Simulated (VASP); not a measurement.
These are PBE GGA, VASP's PBE PAW potentials (set 64) (plane waves; VASP) values and carry that method's errors.

VASP ran on this input.

INCAR:
```
SYSTEM = GdN
PREC = Accurate
ENCUT = 520
EDIFF = 1E-2
NELM = 100
ALGO = Normal
LREAL = .FALSE.
LASPH = .TRUE.
ISMEAR = 0
SIGMA = 0.05
GGA = PE
LMAXMIX = 6
LWAVE = .FALSE.
LCHARG = .FALSE.
ISIF = 2
```

### KPOINTS
```
Automatic mesh
0
G
8 8 8
```

File POSCAR:
```
GdN
2.5299830
  0.0000000000   0.9796247643   1.0000000000
  0.9995731197   0.0000000000   1.0000000000
  0.9995731197   0.9796247643   0.0000000000
Gd N
1 1
Cartesian
  0.0000000000   0.0000000000   0.0000000000
  1.0224853347   0.9796247643   1.0000000000
```

POTCAR, in this order: Gd_3 N (PBE.64 set). Program: vasp_std.

The 4f electrons are frozen in the core of the lanthanide potential, so 4f levels, which can set the real gap, and their magnetism are missing.

Q: Estimate the energy per atom (σ→0), pressure, band gap (on the k-mesh).

A: 
```json
{
 "energy per atom (σ→0)": "-8.074 eV/atom",
 "band gap (on the k-mesh)": "none (metal, semimetal or under 0.01 eV)",
 "pressure": "-3.16 GPa"
}
```

### OSZICAR
```
...
DAV:   3    -0.184321642677E+02   -0.28864E+01   -0.28194E+01  2755   0.420E+01
DAV:   4    -0.184742756721E+02   -0.42111E-01   -0.42040E-01  2639   0.460E+00
DAV:   5    -0.184749761787E+02   -0.70051E-03   -0.70029E-03  2381   0.500E-01    0.256E+01
DAV:   6    -0.163637783162E+02    0.21112E+01   -0.19431E+01  2432   0.262E+01    0.237E+01
DAV:   7    -0.161513403812E+02    0.21244E+00   -0.15252E+00  2434   0.803E+00    0.164E+01
DAV:   8    -0.161536596613E+02   -0.23193E-02   -0.13664E-01  2300   0.386E+00    0.599E+00
DAV:   9    -0.161480041953E+02    0.56555E-02   -0.16520E-02  1627   0.111E+00
   1 F= -.16148004E+02 E0= -.16147948E+02  d E =-.112562E-03
```

The compound is GdN in the rock salt structure. The cell was not relaxed at this level, atoms are displaced from their ideal sites. The run is one of a series of settings (EDIFF = 1E-2 against the base run), some of them coarse on purpose.
